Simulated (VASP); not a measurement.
# TbHgAsO (P4/nmm) in VASP: single point with PBE

Aim: the single point of TbHgAsO with PBE.

All numbers are computed with VASP 6.6.1; they aren't measurements. Logs are shortened: lines on timing, memory, paths and dates and some standing lists are left out, and cuts for length are marked.

## 1. The crystal as given

It takes space group P4/nmm (No. 129, tetragonal). The conventional cell has a = 4.212 Å, b = 4.212 Å, c = 8.445 Å, α = 90.00°, β = 90.00°, γ = 90.00°. Tb (site symmetry 4mm) is surrounded by 4 O at 2.39 Å. Hg (site symmetry -4m2) has 4 As at 2.53 Å as nearest neighbours. Around As (site symmetry 4mm) lie 4 Hg at 2.53 Å. O (site symmetry -4m2) has 4 Tb at 2.39 Å as nearest neighbours.

The cell was built by a generator and needn't be a form met in nature.

## 2. Single point, PBE, collinear spin, typed start

INCAR

```
  PREC = Accurate
  ENCUT = 520
  EDIFF = 1E-7
  ISMEAR = -1
  SIGMA = 0.1
  LREAL = False
  LASPH = True
  NELM = 150
  ALGO = Normal
  ISIF = 2
  LWAVE = False
  LCHARG = False
  ISPIN = 2
  MAGMOM = 6 -6 0 0 0 0 0 0
  LORBIT = 11
  LMAXMIX = 6
  GGA = PE
  NBANDS = 56
```

KPOINTS

```
regular mesh
0
Gamma
  6 6 3
```

POSCAR

```
TbHgAsO
1.0
    4.2118101700      0.0000000000      0.0000000000
    0.0000000000      4.2118101700      0.0000000000
    0.0000000000      0.0000000000      8.4447763200
Tb Hg As O
2 2 2 2
Direct
    0.2500000000      0.2500000000      0.1333800000
    0.7500000000      0.7500000000      0.8666200000
    0.7500000000      0.2500000000      0.5000000000
    0.2500000000      0.7500000000      0.5000000000
    0.2500000000      0.2500000000      0.6664000000
    0.7500000000      0.7500000000      0.3336000000
    0.7500000000      0.2500000000      0.0000000000
    0.2500000000      0.7500000000      0.0000000000
```

Potentials or basis: VASP PAW PBE potentials, release 64 (Tb, Hg, As, O).

On the command line:

```console
> cat potpaw_PBE.64/Tb/POTCAR potpaw_PBE.64/Hg/POTCAR potpaw_PBE.64/As/POTCAR potpaw_PBE.64/O/POTCAR > POTCAR
> mpirun -np 1 vasp_std > vasp.out
```

OUTCAR:

```text
PREC = Accurate
   ENCUT = 520
   EDIFF = 1E-7
   ISMEAR = -1
   LREAL = False
   LASPH = True
   NELM = 150
   ISIF = 2
   ISPIN = 2
   LORBIT = 11
   GGA = PE

 ion  position               nearest neighbor table
   1  0.250  0.250  0.133-   7 2.39   8 2.39   8 2.39   7 2.39
   2  0.750  0.750  0.867-   7 2.39   8 2.39   7 2.39   8 2.39
   3  0.750  0.250  0.500-   5 2.53   6 2.53   6 2.53   5 2.53   4 2.98   4 2.98   4 2.98   4 2.98

   4  0.250  0.750  0.500-   5 2.53   6 2.53   5 2.53   6 2.53   3 2.98   3 2.98   3 2.98   3 2.98

   5  0.250  0.250  0.666-   3 2.53   4 2.53   4 2.53   3 2.53
   6  0.750  0.750  0.334-   3 2.53   4 2.53   3 2.53   4 2.53
   7  0.750  0.250  0.000-   1 2.39   2 2.39   2 2.39   1 2.39
   8  0.250  0.750  0.000-   1 2.39   2 2.39   1 2.39   2 2.39

  LATTYP: Found a simple tetragonal cell.
 ALAT       =     4.2118101700
 C/A-ratio  =     2.0050230137

  Lattice vectors:

 A1 = (   4.2118101700,   0.0000000000,   0.0000000000)
 A2 = (   0.0000000000,   4.2118101700,   0.0000000000)
 A3 = (   0.0000000000,   0.0000000000,   8.4447763200)

Analysis of symmetry for initial positions (statically):
=====================================================================
 Subroutine PRICEL returns:
 Original cell was already a primitive cell.

 Routine SETGRP: Setting up the symmetry group for a
 simple tetragonal supercell.

 Subroutine GETGRP returns: Found 16 space group operations
 (whereof  4 operations were pure point group operations)
 out of a pool of 16 trial point group operations.

The static configuration has the point symmetry C_2h.
 The point group associated with its full space group is D_4h.

Analysis of symmetry for dynamics (positions and initial velocities):
=====================================================================
 Subroutine PRICEL returns:
 Original cell was already a primitive cell.

 Routine SETGRP: Setting up the symmetry group for a
 simple tetragonal supercell.

 Subroutine GETGRP returns: Found 16 space group operations
 (whereof  4 operations were pure point group operations)
 out of a pool of 16 trial point group operations.

The dynamic configuration has the point symmetry C_2h.
 The point group associated with its full space group is D_4h.

Analysis of structural, dynamic, and magnetic symmetry:
=====================================================================
 Subroutine PRICEL returns:
 Original cell was already a primitive cell.

 Routine SETGRP: Setting up the symmetry group for a
 simple tetragonal supercell.

 Subroutine GETGRP returns: Found 16 space group operations
 (whereof  4 operations were pure point group operations)
 out of a pool of 16 trial point group operations.

The overall configuration has the point symmetry C_2h.
 The point group associated with its full space group is D_4h.

 Subroutine INISYM returns: Found 16 space group operations
 (whereof  4 operations are pure point group operations),
 and found     1 'primitive' translations

----------------------------------------------------------------------------------------

                                     Primitive cell

  volume of cell :     149.8048

  direct lattice vectors                    reciprocal lattice vectors
     4.211810170  0.000000000  0.000000000     0.237427605  0.000000000  0.000000000
     0.000000000  4.211810170  0.000000000     0.000000000  0.237427605  0.000000000
     0.000000000  0.000000000  8.444776320     0.000000000  0.000000000  0.118416399

  length of vectors
     4.211810170  4.211810170  8.444776320     0.237427605  0.237427605  0.118416399

  position of ions in fractional coordinates (direct lattice)
     0.250000000  0.250000000  0.133380000
     0.750000000  0.750000000  0.866620000
     0.750000000  0.250000000  0.500000000
     0.250000000  0.750000000  0.500000000
     0.250000000  0.250000000  0.666400000
     0.750000000  0.750000000  0.333600000
     0.750000000  0.250000000  0.000000000
     0.250000000  0.750000000  0.000000000

[... 65 lines left out ...]
   NGX,Y,Z   is equivalent  to a cutoff of  12.63, 12.63, 12.60 a.u.
   NGXF,Y,Z  is equivalent  to a cutoff of  25.26, 25.26, 25.20 a.u.
 SYSTEM =  unknown system
   PREC   = accura    normal or accurate (medium, high low for compatibility)
   ISTART =      0    job   : 0-new  1-cont  2-samecut
   ICHARG =      2    charge: 1-file 2-atom 10-const
   ISPIN  =      2    spin polarized calculation?
   LNONCOLLINEAR =      F non collinear calculations
   LSORBIT =      F    spin-orbit coupling
   LASPH  =      T    aspherical Exc in radial PAW
   ENCUT  =  520.0 eV  38.22 Ry    6.18 a.u.   7.83  7.83 15.70*2*pi/ulx,y,z
   NELM   =    150;   NELMIN=  2; NELMDL= -5     # of ELM steps
   EDIFF  = 0.1E-06   stopping-criterion for ELM
   LREAL  =      F    real-space projection
   EDIFFG = 0.1E-05   stopping-criterion for IOM
   NSW    =      0    number of steps for IOM
   IBRION =     -1    ionic relax: 0-MD 1-quasi-New 2-CG
   NFREE  =      0    steps in history (QN), initial steepest desc. (CG)
   ISIF   =      2    stress and relaxation
   ISYM   =      2    0-nonsym 1-usesym 2-fastsym
   POTIM  = 0.5000    time-step for ionic-motion
   TEBEG  =    0.0;   TEEND  =   0.0 temperature during run
   PSTRESS=    0.0 pullay stress
   NELECT =      84.0000    total number of electrons
   NUPDOWN=      -1.0000    fix difference up-down
   EMIN   =  10.00;   EMAX   =-10.00  energy-range for DOS
   EFERMI =   0.00;   METHOD = LEGACY
   ISMEAR =    -1;   SIGMA  =   0.10  broadening in eV -4-tet -1-fermi 0-gaus
   EFERMI_NEDOS =   21; number of points for ismear=-14 and -15
   IALGO  =     38    algorithm
   IMIX   =      4    mixing-type and parameters
     AMIX     =   0.40;   BMIX     =  1.00
     AMIX_MAG =   1.60;   BMIX_MAG =  1.00
  volume/ion in A,a.u.               =      18.73       126.37
  Fermi-wavevector in a.u.,A,eV,Ry     =   1.349976  2.551085 24.795733  1.822435
  Thomas-Fermi vector in A             =   2.477518
   LORBIT       =     11    0 simple, 1 ext, 2 COOP (PROOUT), +10 PAW based schemes
   GGA     = PE    functional components
   LHFCALC =     F    Hartree Fock is set to
   AEXX    =    0.0000 exact exchange contribution
   IVDW    =     0    specifies the selected vdW correction
   LEPSILON=     F    determine dielectric tensor
   LRPA    =     F    only Hartree local field effects (RPA)
 spin polarized calculation
  energy-cutoff  :      520.00
  volume of cell :      149.80
 maximum number of plane-waves:      4052
 NGX is ok and might be reduce to    32
   NGX = 15   NGY = 15   NGZ = 31

 number of electron      84.0000017 magnetization       0.0000000

 number of electron      84.0000017 magnetization      -0.0000000

 Free energy of the ion-electron system (eV)
  ---------------------------------------------------
  ext. energy  EPLUGINS =         0.00000000
  ---------------------------------------------------
  free energy    TOTEN  =       -48.60522077 eV

  energy without entropy =      -48.22306367  energy(sigma->0) =      -48.41414222

 E-fermi :   4.6156     XC(G=0): -10.8505

 val. band max:        4.6137304759   @ k =   0.5000   0.1667   0.0000
 cond. band min:       4.6163379093   @ k =   0.3333   0.1667   0.3333
 fundamental gap:      0.0026074334
 Fermi energy:         4.6156211086

 spin component 1

 k-point     1 :       0.0000    0.0000    0.0000
  band No.  band energies     occupation
      1     -41.5344      1.00000
      2     -38.9632      1.00000
      3     -18.2654      1.00000
      4     -18.0926      1.00000
      5     -18.0926      1.00000
      6     -16.5455      1.00000
[... 1129 lines left out ...]
     53       8.3978      0.00000
     54       8.6640      0.00000
 Fermi energy:         4.6156211086

 spin component 2

 k-point     1 :       0.0000    0.0000    0.0000
  band No.  band energies     occupation
      1     -41.5344      1.00000
      2     -38.9632      1.00000
      3     -18.2654      1.00000
      4     -18.0926      1.00000
      5     -18.0926      1.00000
      6     -16.5455      1.00000
[... 1129 lines left out ...]
     53       8.3978      0.00000
     54       8.6640      0.00000
 [bands above 54 left out]

------------------------ aborting loop because EDIFF is reached ----------------------------------------

  FORCE on cell =-STRESS in cart. coord.  units (eV):
  Direction    XX          YY          ZZ          XY          YZ          ZX
  --------------------------------------------------------------------------------------
  -------------------------------------------------------------------------------------
  Total        8.9517316      8.9517316     11.1134987      0.0000000      0.0000000      0.0000000
  in kB       95.7396651     95.7396651    118.8599811      0.0000000      0.0000000      0.0000000
  external PRESSURE =     103.4464371 kB  Pullay stress =       0.0000000 kB

 VOLUME and BASIS-vectors are now :
 -----------------------------------------------------------------------------
  energy-cutoff  :      520.00
  volume of cell :      149.80
      direct lattice vectors                 reciprocal lattice vectors
     4.211810170  0.000000000  0.000000000     0.237427605  0.000000000  0.000000000
     0.000000000  4.211810170  0.000000000     0.000000000  0.237427605  0.000000000
     0.000000000  0.000000000  8.444776320     0.000000000  0.000000000  0.118416399

 POSITION                                       TOTAL-FORCE (eV/Angst)
 -----------------------------------------------------------------------------------
      1.05295      1.05295      1.12636         0.000000     -0.000000     -1.783736
      3.15886      3.15886      7.31841         0.000000     -0.000000      1.783736
      3.15886      1.05295      4.22239         0.000000     -0.000000      0.000000
      1.05295      3.15886      4.22239        -0.000000      0.000000     -0.000000
      1.05295      1.05295      5.62760        -0.000000     -0.000000      4.565055
      3.15886      3.15886      2.81718        -0.000000     -0.000000     -4.565055
      3.15886      1.05295      0.00000        -0.000000      0.000000      0.000000
      1.05295      3.15886      0.00000         0.000000     -0.000000     -0.000000
 -----------------------------------------------------------------------------------
    total drift:                                0.000000      0.000000     -0.000000

  FREE ENERGIE OF THE ION-ELECTRON SYSTEM (eV)
  ---------------------------------------------------
  free  energy   TOTEN  =       -48.6052207682 eV

  energy  without entropy=      -48.2230636732  energy(sigma->0) =      -48.41414222

 total charge

# of ion       s       p       d       f       tot
--------------------------------------------------
    1        2.024   5.646   0.390   8.138  16.197
    2        2.024   5.646   0.390   8.138  16.197
    3        0.799   0.655   9.364   0.000  10.819
    4        0.799   0.655   9.364   0.000  10.819
    5        1.241   1.570   0.052   0.000   2.862
    6        1.241   1.570   0.052   0.000   2.862
    7        1.559   3.418   0.000   0.000   4.977
    8        1.559   3.418   0.000   0.000   4.977
--------------------------------------------------
tot         11.244  22.577  19.613  16.276  69.710

 magnetization (x)

# of ion       s       p       d       f       tot
--------------------------------------------------
    1       -0.005  -0.058   0.034   5.717   5.688
    2        0.005   0.058  -0.034  -5.717  -5.688
    3        0.000   0.000   0.000   0.000   0.000
    4        0.000   0.000   0.000   0.000   0.000
    5       -0.000   0.001   0.000   0.000   0.001
    6        0.000  -0.001  -0.000   0.000  -0.001
    7        0.000   0.000   0.000   0.000   0.000
    8        0.000   0.000   0.000   0.000   0.000
--------------------------------------------------
tot          0.000   0.000   0.000   0.000   0.000
```

Run time: 29 min. Hardware: 1 thread of AMD EPYC 9R45 (Zen 5), shared host; peak memory 0.46 GiB.

Results:

* Free energy: -48.6052 eV
* Pressure: 10.3 GPa
* Largest force: 4.565 eV/Å
* Band gap on the k mesh: none (metal or under the smearing width)
* Net moment: 0.00 μB per cell
* Site moments: Tb +5.69, -5.69; Hg +0.00; As +0.00, -0.00; O +0.00 μB
* Valence electrons inside the program's atomic spheres: Tb 16.20; Hg 10.82; As 2.86; O 4.98

Forces on the atoms (eV/Å):
```
Tb   0.000  0.000 -1.784
Tb   0.000  0.000  1.784
Hg   0.000  0.000  0.000
Hg   0.000  0.000  0.000
As   0.000  0.000  4.565
As   0.000  0.000 -4.565
O    0.000  0.000  0.000
O    0.000  0.000  0.000
```

Levels at points of the mesh, in eV from the Fermi level:
Spin up:
| k point | band 39 | band 40 | band 41 | band 42 | band 43 | band 44 | band 45 | band 46 |
| --- | --- | --- | --- | --- | --- | --- | --- | --- |
| (0.00, 0.00, 0.00) | -0.72 | 0.02 | 0.02 | 0.19 | 0.21 | 0.21 | 0.24 | 0.49 |
| (0.50, 0.00, 0.00) | -1.22 | -1.03 | -0.98 | -0.02 | 0.00 | 0.30 | 0.41 | 0.48 |
| (0.50, 0.50, 0.00) | -2.54 | -2.48 | -2.48 | -0.02 | -0.02 | 0.43 | 0.50 | 0.50 |
Spin down:
```
           k point  band 38  band 39  band 40  band 41  band 42  band 43  band 44  band 45  band 46  band 47
(0.00, 0.00, 0.00)    -2.52    -0.72     0.02     0.02     0.19     0.21     0.21     0.24     0.49     0.49
(0.50, 0.00, 0.00)    -1.23    -1.22    -1.03    -0.98    -0.02     0.00     0.30     0.41     0.48     0.73
(0.50, 0.50, 0.00)    -2.88    -2.54    -2.48    -2.48    -0.02    -0.02     0.43     0.50     0.50     0.72
```

Caveat: the magnetic or orbital state may not be the lowest; without U or exact exchange the f levels are misplaced, which can close gaps and shift moments and volumes; forces of over 1 eV/Å show positions far from the minimum, so gaps and moduli don't describe the material at rest. With open d or f shells a metallic result of PBE can be an artefact of self-interaction; +U or a hybrid may open a gap.
